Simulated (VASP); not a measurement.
Write the native input for VASP 6.6.1 that does the following.

- Task: single point
- Functional: PBE
- Potentials or basis: VASP PAW PBE potentials, release 64 (H, Ge_d)
- Cutoff: 520 eV
- k mesh: 1 × 1 × 1, shifted
- Occupations: fermi-dirac, width 0.2585 eV
- Spin: no spin polarisation
- Dipole correction: no
- Further INCAR settings: LREAL = Auto; ALGO = Normal; EDIFF = 1e-07; NBANDS = 110; ISYM = 0

The structure of Ge13H7 lies in POSCAR:

```
Ge13H7
1.0
    6.8906340000      0.2594100000      0.1123140000
    0.2594100000      7.1389950000      0.0092880000
    0.1123140000      0.0092880000      7.2079550000
H Ge
7 13
Direct
   -0.0034343650      0.7543937438      0.7829181672
    0.2938132895      1.0348219761      0.0888223120
   -0.0260163297      0.5096967262      0.5447368824
    0.7180076762      0.7843064915      0.9730304985
    0.1471399404      0.6199272549      0.3297647170
    0.4548168899      0.2603707496      0.3121738929
    0.9708587955     -0.2020914864      1.0283840550
    0.0905810103      0.3738982184      0.9849126025
    0.5534769447      0.1063266546      0.8480932842
    0.0058025084      0.3120775267      0.5834268834
    0.8934076503      0.5727152612      0.2202557360
    0.5874817023      0.7370133764      0.4256634787
    0.7181236684      0.7901813663      0.7623509655
    0.6320769789      0.4840927861      0.9011554113
    0.1305949635      0.9192756575      0.1108998495
    0.6931590992      0.2967090866      0.3206193289
    0.8840135170      0.9498176664      0.3804352274
    0.4002873902      0.3560671386      0.6452332139
    0.3610028216      0.5775138362      0.2230694255
    0.3136340717      0.6981410244      0.6792531542
```

The input as run:

INCAR

```
PREC = Accurate ; ENCUT = 520
EDIFF = 1E-7 ; ISMEAR = -1
SIGMA = 0.2585 ; LREAL = Auto
LASPH = True ; NELM = 60
ALGO = Normal ; ISIF = 2
LWAVE = False ; LCHARG = False
GGA = PE ; NBANDS = 110
ISYM = 0
```

KPOINTS

```
Automatic mesh
0
Gamma
  1 1 1
  0.25 0.25 0.25
```

Potentials or basis: VASP PAW PBE potentials, release 64 (H, Ge_d).

Launch:

```console
$ cat potpaw_PBE.64/H/POTCAR potpaw_PBE.64/Ge_d/POTCAR > POTCAR
$ mpirun -np 1 vasp_std > vasp.out
```

Results of the run:

```json
{
 "Pressure": "1.7 GPa",
 "Largest force": "3.128 eV/Å",
 "Band gap on the k mesh": "zero (an odd number of electrons rules out a gap without spin polarisation)"
}
```

Caveat: the k points lie up to 0.91 Å⁻¹ apart, too coarse for converged energies and pressures of a metal; the atoms stand as in a frame of molecular dynamics.

Wall time 57 s on 1 thread of AMD EPYC 9R45 96-Core Processor (Zen 5), on a shared host, peak memory 0.35 GiB.
